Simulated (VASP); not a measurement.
Method: PBE GGA with D3 dispersion (Becke-Johnson damping), VASP's PBE PAW potentials (set 64) (plane waves; VASP).

VASP ran on this input.

**INCAR**
```
! general
SYSTEM  = MoSe2 slab of MoSe2/Sc
PREC    = Normal
ENCUT   = 350
LREAL   = Auto
LASPH   = .TRUE.
SYMPREC = 1E-4

! electronic loop
EDIFF   = 1E-6
NELM    = 100
NELMIN  = 4
ALGO    = Normal
LMAXMIX = 4

! smearing
ISMEAR  = 0
SIGMA   = 0.05

! functional
GGA     = PE
IVDW    = 12

! output
LWAVE   = .FALSE.
LCHARG  = .FALSE.
LORBIT  = 11
LVHAR   = .TRUE.

! other
LDIPOL  = .TRUE.
IDIPOL  = 3
DIPOL   = 0.5 0.5 0.5
```

KPOINTS:
```
Automatic
0
G
  8 8 1
0 0 0
```

File POSCAR:
```
MoSe2 slab of MoSe2/Sc
18.335940
  0.1794290339   0.0000000000   0.0000000000
 -0.0897145170   0.1553901245   0.0000000000
  0.0000000000   0.0000000000   1.0000000000
Mo Se
1 2
Direct
  0.6666670000   0.3333330000   0.5000000000
  0.3333330000   0.6666670000   0.5912224882
  0.3333330000   0.6666670000   0.4087775118
```

POTCAR, in this order: Mo Se (PBE.64 set). Program: vasp_std. Read from the step before: WAVECAR.

The run wrote:

### OUTCAR
```
 ion  position               nearest neighbor table
   1  0.667  0.333  0.500-   2 2.53   3 2.53   2 2.53   3 2.53   2 2.53   3 2.53
   2  0.333  0.667  0.591-   1 2.53   1 2.53   1 2.53
   3  0.333  0.667  0.409-   1 2.53   1 2.53   1 2.53
  LATTYP: Found a hexagonal cell.
 ALAT       =     3.2900000000
 C/A-ratio  =     5.5732340426
 Subroutine PRICEL returns:
 Original cell was already a primitive cell.
 Subroutine GETGRP returns: Found 12 space group operations
The static configuration has the point symmetry D_3h.
The dynamic configuration has the point symmetry D_3h.
 Subroutine INISYM returns: Found 12 space group operations
 Subroutine IBZKPT returns following result:
 Found     10 irreducible k-points:

 Following reciprocal coordinates:
            Coordinates               Weight
  0.000000  0.000000  0.000000      1.000000
  0.125000  0.000000  0.000000      6.000000
  0.250000  0.000000  0.000000      6.000000
  0.375000  0.000000  0.000000      6.000000
  0.500000  0.000000  0.000000      3.000000
  0.125000  0.125000  0.000000      6.000000
  0.250000  0.125000  0.000000     12.000000
  0.375000  0.125000  0.000000     12.000000
  0.250000  0.250000  0.000000      6.000000
  0.375000  0.250000  0.000000      6.000000
   k-points           NKPTS =     10   k-points in BZ     NKDIM =     10   number of bands    NBANDS=     13
   number of dos      NEDOS =    301   number of ions     NIONS =      3
   total plane-waves  NPLWV =  21504
   dimension x,y,z NGX =    16 NGY =   16 NGZ =   84
   dimension x,y,z NGXF=    32 NGYF=   32 NGZF=  168
   ions per type =               1   2
   PREC   = normal    normal or accurate (medium, high low for compatibility)
   ISTART =      1    job   : 0-new  1-cont  2-samecut
   ICHARG =      0    charge: 1-file 2-atom 10-const
   ISPIN  =      1    spin polarized calculation?
   LNONCOLLINEAR =      F non collinear calculations
   LSORBIT =      F    spin-orbit coupling
...
```

File OSZICAR:
```
       N       E                     dE             d eps       ncg     rms          rms(c)
DAV:   1    -0.199664127539E+02   -0.19966E+02   -0.10002E-03   305   0.250E-01    0.105E-01
DAV:   2    -0.199662798747E+02    0.13288E-03   -0.20667E-03   313   0.375E-01    0.931E-02
DAV:   3    -0.199661238346E+02    0.15604E-03   -0.33938E-04   305   0.158E-01    0.113E-02
DAV:   4    -0.199661231769E+02    0.65770E-06   -0.22107E-05   270   0.324E-02    0.408E-03
DAV:   5    -0.199661229840E+02    0.19296E-06   -0.87406E-07   200   0.651E-03
   1 F= -.21005778E+02 E0= -.21005778E+02  d E =-.775470E-13
```

### OUTCAR
```
------------------------ aborting loop because EDIFF is reached ----------------------------------------
 Edisp (eV)   -1.03965
  FORCE on cell =-STRESS in cart. coord.  units (eV):
  Direction    XX          YY          ZZ          XY          YZ          ZX
  --------------------------------------------------------------------------------------
  Total      -0.31071    -0.31071    -0.12484     0.00000     0.00000     0.00000
  in kB      -2.89625    -2.89625    -1.16372     0.00000     0.00000     0.00000
  external pressure =       -2.32 kB  Pullay stress =        0.00 kB
  volume of cell :      171.88
      direct lattice vectors                 reciprocal lattice vectors
     3.290000000  0.000000000  0.000000000     0.303951368  0.175486378  0.000000000
    -1.645000000  2.849224000  0.000000000     0.000000000  0.350972756  0.000000000
     0.000000000  0.000000000 18.335940000     0.000000000  0.000000000  0.054537700
 POSITION                                       TOTAL-FORCE (eV/Angst)
 -----------------------------------------------------------------------------------
      1.64500      0.94974      9.16797        -0.000000     -0.000000      0.000000
     -0.00000      1.89948     10.84062         0.000000      0.000000      0.004583
     -0.00000      1.89948      7.49532        -0.000000      0.000000     -0.004583
 -----------------------------------------------------------------------------------
    total drift:                                0.001149     -0.000664      0.000000
  FREE ENERGIE OF THE ION-ELECTRON SYSTEM (eV)
  ---------------------------------------------------
  free  energy   TOTEN  =       -21.0057775152 eV

  energy  without entropy=      -21.0057775152  energy(sigma->0) =      -21.00577752

 total charge

# of ion       s       p       d       tot
------------------------------------------
    1        0.390   0.526   4.379   5.295
    2        1.478   2.325   0.061   3.864
    3        1.478   2.325   0.061   3.864
--------------------------------------------------
tot          3.346   5.175   4.501  13.023
```
(Selected blocks of OUTCAR.)

The cell is a thin slab with vacuum, built from MoSe2 (2H layered).
